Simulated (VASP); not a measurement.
# B48N47 (a cell with a defect) in VASP: single point with PBEsol

Aim: the single point of B48N47 (a cell with a defect) with PBEsol.

Program: VASP 6.6.1. These are calculated values, not measurements. Logs are shortened: lines on timing, memory, paths and dates and some standing lists are left out, and cuts for length are marked.

## 1. The cell of the first run

The cell holds a defect, 95 atoms: a = 7.623 Å, b = 8.802 Å, c = 8.407 Å, α = 90.00°, β = 90.00°, γ = 90.00°.

## 2. Single point, PBEsol

File INCAR:

```
PREC     = Accurate       # precision mode
ENCUT    = 520            # plane-wave cutoff, eV
EDIFF    = 1E-6           # SCF threshold, eV
ISMEAR   = -1             # smearing method
SIGMA    = 0.05           # smearing width, eV
LREAL    = Auto         
LASPH    = True           # aspherical terms in the spheres
NELM     = 60             # most SCF steps
ALGO     = Normal         # electronic algorithm
ISIF     = 2              # what is computed and relaxed
LWAVE    = False          # write WAVECAR
LCHARG   = False          # write CHGCAR
GGA      = PS             # functional
NELECT   = 378.0        
ISYM     = 0            
NBANDS   = 242            # bands
```

File KPOINTS:

```
Automatic mesh
0
Gamma
  1 1 1
  0.25 0.25 0.25
```

File POSCAR:

```
B48N47
1.0
    7.6229900000      0.0000000000      0.0000000000
    0.0000000000      8.8022710000      0.0000000000
    0.0000000000      0.0000000000      8.4065820000
B N
48 47
Direct
    0.0001230000      0.1665150000      0.0005580000
    0.0001430000      0.1666310000      0.5009080000
    0.3334690000      0.1664950000      0.0004000000
    0.3335320000      0.1656500000      0.5010890000
    0.1666150000      0.4165320000      0.0002210000
    0.1665550000      0.4164810000      0.5012230000
    0.0001220000      0.6669850000      0.0001830000
    0.9997070000      0.6677870000      0.5013090000
    0.6667310000      0.1665000000      0.0004040000
    0.6664740000      0.1658340000      0.5011210000
    0.5001060000      0.4165220000      0.9984220000
    0.5001150000      0.4080660000      0.5035000000
    0.3332710000      0.6667820000      0.9983240000
    0.3249720000      0.6709420000      0.5033070000
    0.1666700000      0.9167770000      0.0003510000
    0.1659570000      0.9170040000      0.5010610000
    0.8336080000      0.4165050000      0.0002270000
    0.8338130000      0.4163320000      0.5010730000
    0.6668840000      0.6667960000      0.9983910000
    0.6750420000      0.6707690000      0.5033510000
    0.5000890000      0.9168200000      0.0002000000
    0.5000680000      0.9167240000      0.5011400000
    0.8335360000      0.9167870000      0.0003660000
    0.8339890000      0.9172840000      0.5011870000
    0.1668150000      0.0833510000      0.2502350000
    0.1665480000      0.0834150000      0.7507940000
    0.0001260000      0.3329770000      0.2503320000
    0.0000410000      0.3328150000      0.7507860000
    0.5000540000      0.0836320000      0.2502420000
    0.5000130000      0.0837190000      0.7508500000
    0.3329390000      0.3334860000      0.2499930000
    0.3323900000      0.3330990000      0.7503960000
    0.1665910000      0.5828750000      0.2498600000
    0.1661470000      0.5825550000      0.7503310000
    0.0000090000      0.8333940000      0.2501010000
    0.0000000000      0.8334620000      0.7508730000
    0.8332800000      0.0834550000      0.2502470000
    0.8334910000      0.0834600000      0.7508220000
    0.6671620000      0.3334990000      0.2499740000
    0.6676860000      0.3330960000      0.7504120000
    0.5000310000      0.5833760000      0.2389230000
    0.4999910000      0.5832980000      0.7487240000
    0.3337630000      0.8336520000      0.2499590000
    0.3336440000      0.8342160000      0.7503800000
    0.8336070000      0.5826950000      0.2498090000
    0.8338630000      0.5824750000      0.7504070000
    0.6663580000      0.8336680000      0.2499600000
    0.6663730000      0.8342260000      0.7503930000
    0.0001330000      0.1665080000      0.1878240000
    0.0000780000      0.1665580000      0.6877610000
    0.3336140000      0.1671110000      0.1877870000
    0.3333780000      0.1668080000      0.6875990000
    0.1668150000      0.4167240000      0.1877340000
    0.1666070000      0.4165520000      0.6876520000
    0.0001540000      0.6665020000      0.1877270000
    0.0000040000      0.6665200000      0.6874020000
    0.6665860000      0.1671090000      0.1877770000
    0.6667420000      0.1668330000      0.6876280000
    0.5001280000      0.4177430000      0.1889890000
    0.5000820000      0.4170270000      0.6855090000
    0.3343410000      0.6661770000      0.1889320000
    0.3337210000      0.6664980000      0.6854200000
    0.1670780000      0.9163530000      0.1877530000
    0.1667870000      0.9165990000      0.6875600000
    0.8334530000      0.4166340000      0.1876790000
    0.8335790000      0.4165280000      0.6876670000
    0.6658770000      0.6661930000      0.1889530000
    0.6664180000      0.6664390000      0.6854350000
    0.5001000000      0.9167180000      0.1877050000
    0.5000630000      0.9169100000      0.6876570000
    0.8331150000      0.9163930000      0.1877880000
    0.8332890000      0.9166330000      0.6875980000
    0.1671720000      0.0831970000      0.4376920000
    0.1667950000      0.0833010000      0.9377360000
    0.0002450000      0.3335450000      0.4377470000
    0.0000520000      0.3333240000      0.9376730000
    0.5000350000      0.0831280000      0.4378210000
    0.5000260000      0.0833090000      0.9376710000
    0.3343040000      0.3354190000      0.4373430000
    0.3335420000      0.3335130000      0.9374120000
    0.1688930000      0.5832580000      0.4373430000
    0.1668750000      0.5833820000      0.9373200000
    0.9999770000      0.8333000000      0.4377900000
    0.0000240000      0.8333380000      0.9376600000
    0.8329480000      0.0836040000      0.4376820000
    0.8332740000      0.0833150000      0.9377460000
    0.6658280000      0.3354820000      0.4372980000
    0.6665420000      0.3335100000      0.9374230000
    0.5000380000      0.5833370000      0.9357610000
    0.3350510000      0.8315000000      0.4373410000
    0.3334560000      0.8331030000      0.9373810000
    0.8314330000      0.5825940000      0.4371820000
    0.8332070000      0.5833790000      0.9373960000
    0.6651240000      0.8315820000      0.4373380000
    0.6665960000      0.8330930000      0.9373960000
```

Potentials or basis: VASP PAW PBE potentials, release 64 (B, N).

Command:

```sh
$ cat potpaw_PBE.64/B/POTCAR potpaw_PBE.64/N/POTCAR > POTCAR
$ mpirun -np 1 vasp_std > vasp.out
```

OUTCAR:

```text
PREC = Accurate
   ENCUT = 520
   EDIFF = 1E-6
   ISMEAR = -1
   LREAL = Auto
   LASPH = True
   NELM = 60
   ISIF = 2
   GGA = PS
   NELECT = 378.0
   ISYM = 0

 ion  position               nearest neighbor table
   1  0.000  0.167  0.001-  74 1.56  86 1.56  76 1.56  49 1.57
   2  0.000  0.167  0.501-  75 1.56  85 1.56  73 1.56  50 1.57
   3  0.333  0.166  0.000-  78 1.56  74 1.56  80 1.56  51 1.58
   4  0.334  0.166  0.501-  73 1.56  77 1.56  52 1.57  79 1.59
   5  0.167  0.417  0.000-  76 1.56  80 1.56  82 1.56  53 1.58
   6  0.167  0.416  0.501-  75 1.56  79 1.56  81 1.56  54 1.57
   7  0.000  0.667  0.000-  84 1.56  82 1.56  93 1.56  55 1.58
   8  1.000  0.668  0.501-  83 1.55  56 1.56  92 1.58  81 1.58
   9  0.667  0.166  0.000-  86 1.56  78 1.56  88 1.56  57 1.58
  10  0.666  0.166  0.501-  85 1.56  77 1.56  58 1.57  87 1.59
  11  0.500  0.417  0.998-  88 1.55  80 1.55  89 1.56  59 1.60
  12  0.500  0.408  0.504-  87 1.52  79 1.52  60 1.53
  13  0.333  0.667  0.998-  91 1.55  82 1.55  89 1.56  61 1.60
  14  0.325  0.671  0.503-  90 1.52  81 1.52  62 1.53
  15  0.167  0.917  0.000-  74 1.56  84 1.56  91 1.56  63 1.58
  16  0.166  0.917  0.501-  73 1.56  83 1.56  64 1.57  90 1.59
  17  0.834  0.417  0.000-  76 1.56  88 1.56  93 1.56  65 1.58
[... 76 lines left out ...]
  94  0.665  0.832  0.437-  20 1.52  22 1.56  47 1.58  24 1.59
  95  0.667  0.833  0.937-  19 1.55  21 1.56  23 1.56  48 1.57

IMPORTANT INFORMATION: All symmetrisations will be switched off!
NOSYMM: (Re-)initialisation of all symmetry stuff for point group C_1.

----------------------------------------------------------------------------------------

                                     Primitive cell

  volume of cell :     564.0785

  direct lattice vectors                    reciprocal lattice vectors
     7.622990000  0.000000000  0.000000000     0.131182121  0.000000000  0.000000000
     0.000000000  8.802271000  0.000000000     0.000000000  0.113607045  0.000000000
     0.000000000  0.000000000  8.406582000     0.000000000  0.000000000  0.118954410

  length of vectors
     7.622990000  8.802271000  8.406582000     0.131182121  0.113607045  0.118954410

  position of ions in fractional coordinates (direct lattice)
     0.000123000  0.166515000  0.000558000
     0.000143000  0.166631000  0.500908000
     0.333469000  0.166495000  0.000400000
     0.333532000  0.165650000  0.501089000
     0.166615000  0.416532000  0.000221000
     0.166555000  0.416481000  0.501223000
[... 87 lines left out ...]
     0.665124000  0.831582000  0.437338000
     0.666596000  0.833093000  0.937396000

  ion indices of the primitive-cell ions
   primitive index   ion index
                 1           1
                 2           2
                 3           3
                 4           4
                 5           5
                 6           6
[... 87 lines left out ...]
                94          94
                95          95

[... 29 lines left out ...]
  0.250000 -0.250000 -0.250000      2.000000
 -0.250000 -0.250000  0.250000      2.000000
 -0.250000  0.250000 -0.250000      2.000000
   k-points           NKPTS =      4   k-points in BZ     NKDIM =      4   number of bands    NBANDS=    242
   number of dos      NEDOS =    301   number of ions     NIONS =     95
   total plane-waves  NPLWV = 268800
   dimension x,y,z NGX =    60 NGY =   70 NGZ =   64
   dimension x,y,z NGXF=   120 NGYF=  140 NGZF=  128
   ions per type =              48  47
   NGX,Y,Z   is equivalent  to a cutoff of  13.09, 13.22, 12.66 a.u.
   NGXF,Y,Z  is equivalent  to a cutoff of  26.17, 26.44, 25.31 a.u.
 SYSTEM =  unknown system
   PREC   = accura    normal or accurate (medium, high low for compatibility)
   ISTART =      0    job   : 0-new  1-cont  2-samecut
   ICHARG =      2    charge: 1-file 2-atom 10-const
   ISPIN  =      1    spin polarized calculation?
   LNONCOLLINEAR =      F non collinear calculations
   LSORBIT =      F    spin-orbit coupling
   LASPH  =      T    aspherical Exc in radial PAW
   ENCUT  =  520.0 eV  38.22 Ry    6.18 a.u.  14.17 16.37 15.63*2*pi/ulx,y,z
   NELM   =     60;   NELMIN=  2; NELMDL= -5     # of ELM steps
   EDIFF  = 0.1E-05   stopping-criterion for ELM
   LREAL  =      T    real-space projection
   EDIFFG = 0.1E-04   stopping-criterion for IOM
   NSW    =      0    number of steps for IOM
   IBRION =     -1    ionic relax: 0-MD 1-quasi-New 2-CG
   NFREE  =      0    steps in history (QN), initial steepest desc. (CG)
   ISIF   =      2    stress and relaxation
   ISYM   =      0    0-nonsym 1-usesym 2-fastsym
   POTIM  = 0.5000    time-step for ionic-motion
   TEBEG  =    0.0;   TEEND  =   0.0 temperature during run
   PSTRESS=    0.0 pullay stress
   NELECT =     378.0000    total number of electrons
   NUPDOWN=      -1.0000    fix difference up-down
   EMIN   =  10.00;   EMAX   =-10.00  energy-range for DOS
   EFERMI =   0.00;   METHOD = LEGACY
   ISMEAR =    -1;   SIGMA  =   0.05  broadening in eV -4-tet -1-fermi 0-gaus
   EFERMI_NEDOS =   21; number of points for ismear=-14 and -15
   IALGO  =     38    algorithm
   IMIX   =      4    mixing-type and parameters
     AMIX     =   0.40;   BMIX     =  1.00
     AMIX_MAG =   1.60;   BMIX_MAG =  1.00
  volume/ion in A,a.u.               =       5.94        40.07
  Fermi-wavevector in a.u.,A,eV,Ry     =   1.432602  2.707225 27.923900  2.052349
  Thomas-Fermi vector in A             =   2.552212
   LORBIT       =      0    0 simple, 1 ext, 2 COOP (PROOUT), +10 PAW based schemes
   GGA     = PS    functional components
   LHFCALC =     F    Hartree Fock is set to
   AEXX    =    0.0000 exact exchange contribution
   IVDW    =     0    specifies the selected vdW correction
   LEPSILON=     F    determine dielectric tensor
   LRPA    =     F    only Hartree local field effects (RPA)
 non-spin polarized calculation
  energy-cutoff  :      520.00
  volume of cell :      564.08
 maximum number of plane-waves:     15183
 NGX is ok and might be reduce to    60
   NGX = 29   NGY = 33   NGZ = 31

 number of electron     377.9999971 magnetization

 Free energy of the ion-electron system (eV)
  ---------------------------------------------------
  ext. energy  EPLUGINS =         0.00000000
  ---------------------------------------------------
  free energy    TOTEN  =      -873.63050964 eV

  energy without entropy =     -873.63050964  energy(sigma->0) =     -873.63050964

 E-fermi :   8.4652     XC(G=0): -12.9576

 val. band max:        7.2279004567   @ k =  -0.2500   0.2500  -0.2500
 cond. band min:      11.3091333158   @ k =   0.2500  -0.2500  -0.2500
 fundamental gap:      4.0812328591
 Fermi energy:         8.4651675682

 k-point     1 :       0.2500    0.2500    0.2500
  band No.  band energies     occupation
      1     -12.6814      2.00000
      2     -12.0323      2.00000
      3     -11.9509      2.00000
      4     -11.7788      2.00000
      5     -11.3057      2.00000
      6     -11.1643      2.00000
[... 805 lines left out ...]
    200      14.6561      0.00000
    201      14.7157      0.00000
 [bands above 201 left out]

------------------------ aborting loop because EDIFF is reached ----------------------------------------

  FORCE on cell =-STRESS in cart. coord.  units (eV):
  Direction    XX          YY          ZZ          XY          YZ          ZX
  --------------------------------------------------------------------------------------
  -------------------------------------------------------------------------------------
  Total      -12.3914917    -12.0415068    -12.2266536     -0.0507999     -0.0561222      0.0173015
  in kB      -35.1961073    -34.2020295    -34.7279102     -0.1442892     -0.1594063      0.0491423
  external PRESSURE =     -34.7086823 kB  Pullay stress =       0.0000000 kB

 VOLUME and BASIS-vectors are now :
 -----------------------------------------------------------------------------
  energy-cutoff  :      520.00
  volume of cell :      564.08
      direct lattice vectors                 reciprocal lattice vectors
     7.622990000  0.000000000  0.000000000     0.131182121  0.000000000  0.000000000
     0.000000000  8.802271000  0.000000000     0.000000000  0.113607045  0.000000000
     0.000000000  0.000000000  8.406582000     0.000000000  0.000000000  0.118954410

 POSITION                                       TOTAL-FORCE (eV/Angst)
 -----------------------------------------------------------------------------------
      0.00094      1.46571      0.00469        -0.012646      0.000627      0.003411
      0.00109      1.46673      4.21092        -0.002773      0.001695     -0.002291
      2.54203      1.46553      0.00336        -0.011404      0.003972      0.005087
      2.54251      1.45810      4.21245         0.005863      0.008984      0.004211
      1.27010      3.66643      0.00186        -0.009015     -0.001821      0.002392
      1.26965      3.66598      4.21357        -0.007549      0.011316     -0.021038
[... 87 lines left out ...]
      5.07023      7.31981      3.67652         0.003558     -0.015231     -0.002911
      5.08145      7.33311      7.88030         0.011496      0.003546     -0.002180
 -----------------------------------------------------------------------------------
    total drift:                               -0.001152     -0.002764     -0.001009

  FREE ENERGIE OF THE ION-ELECTRON SYSTEM (eV)
  ---------------------------------------------------
  free  energy   TOTEN  =      -873.6305096408 eV

  energy  without entropy=     -873.6305096407  energy(sigma->0) =     -873.63050964
```

Run time: 18 min. Hardware: 1 thread of Intel Xeon Platinum 8375C at 2.90GHz (Ice Lake), shared host; peak memory 0.77 GiB.

What came out:

```yaml
Free_energy: -873.6305 eV
Largest_force: 0.105 eV/Å
```

Forces on the atoms (eV/Å):
```
B   -0.013  0.001  0.003
B   -0.003  0.002 -0.002
B   -0.011  0.004  0.005
B    0.006  0.009  0.004
B   -0.009 -0.002  0.002
B   -0.008  0.011 -0.021
B   -0.013 -0.002  0.004
B    0.063 -0.003 -0.003
B   -0.011  0.002  0.004
B    0.008 -0.006 -0.004
B   -0.010 -0.005  0.003
B   -0.007  0.032 -0.004
B   -0.006  0.004  0.011
B    0.036 -0.008  0.019
B   -0.012 -0.003  0.003
B    0.016  0.012  0.015
B   -0.010 -0.002  0.001
B   -0.009 -0.017  0.020
B   -0.004  0.001  0.003
B   -0.010 -0.018 -0.022
B   -0.009 -0.001  0.002
B   -0.003 -0.001  0.003
B   -0.013 -0.003  0.004
B    0.010 -0.008 -0.021
B    0.010  0.005  0.004
B    0.008  0.003  0.002
B    0.009  0.001  0.004
B    0.008  0.001  0.003
B    0.007  0.007  0.007
B    0.008  0.004  0.000
B    0.011  0.001  0.005
B    0.011  0.002  0.003
B    0.006 -0.004  0.010
B    0.012 -0.002  0.004
B    0.011  0.000  0.007
B    0.007 -0.001  0.003
B    0.011  0.001  0.003
B    0.007 -0.001  0.000
B    0.010 -0.005  0.002
B    0.003  0.006  0.003
B    0.021 -0.005  0.017
B    0.012  0.001 -0.006
B    0.007  0.001  0.001
B    0.008  0.000  0.005
B    0.006  0.010 -0.003
B    0.007  0.010  0.001
B    0.010  0.002  0.005
B    0.008 -0.007  0.005
N   -0.009  0.001 -0.005
N   -0.006 -0.001 -0.003
N   -0.011 -0.005 -0.004
N   -0.009 -0.003  0.002
N   -0.009 -0.001 -0.006
N   -0.008  0.004  0.003
N   -0.021 -0.001 -0.004
N   -0.014  0.000 -0.001
N   -0.008  0.000 -0.004
N   -0.009  0.000 -0.002
N   -0.014 -0.010 -0.002
N   -0.007 -0.004  0.008
N   -0.016  0.012 -0.004
N   -0.008 -0.004  0.013
N   -0.009  0.001  0.000
N   -0.007 -0.005 -0.001
N   -0.008  0.001 -0.001
N   -0.006 -0.005 -0.010
N    0.003 -0.003  0.004
N   -0.008  0.003  0.010
N   -0.009 -0.001 -0.005
N   -0.008 -0.002 -0.004
N   -0.008  0.002 -0.006
N   -0.007  0.006 -0.002
N   -0.008  0.034 -0.011
N    0.011  0.001 -0.002
N   -0.011  0.000 -0.001
N    0.011 -0.001 -0.001
N    0.007  0.001 -0.012
N    0.012 -0.004  0.000
N   -0.003  0.007 -0.009
N    0.010 -0.002 -0.001
N   -0.042 -0.092 -0.027
N    0.007  0.001  0.003
N   -0.023 -0.003 -0.007
N    0.011  0.001 -0.001
N   -0.002 -0.039  0.002
N    0.012  0.001 -0.001
N    0.013 -0.012 -0.002
N    0.010 -0.001 -0.003
N    0.006  0.000 -0.002
N    0.000  0.025 -0.018
N    0.009 -0.001 -0.002
N   -0.034  0.086  0.012
N    0.008 -0.003 -0.005
N    0.004 -0.015 -0.003
N    0.011  0.004 -0.002
```

Caveat: the k points lie up to 0.82 Å⁻¹ apart; the cell carries a net charge on a neutralising background, which shifts energy and pressure; the cell is charged against a uniform background, so pressure and absolute levels hang on convention; the PAW data sets were made with another functional, which shifts forces and pressure a little.
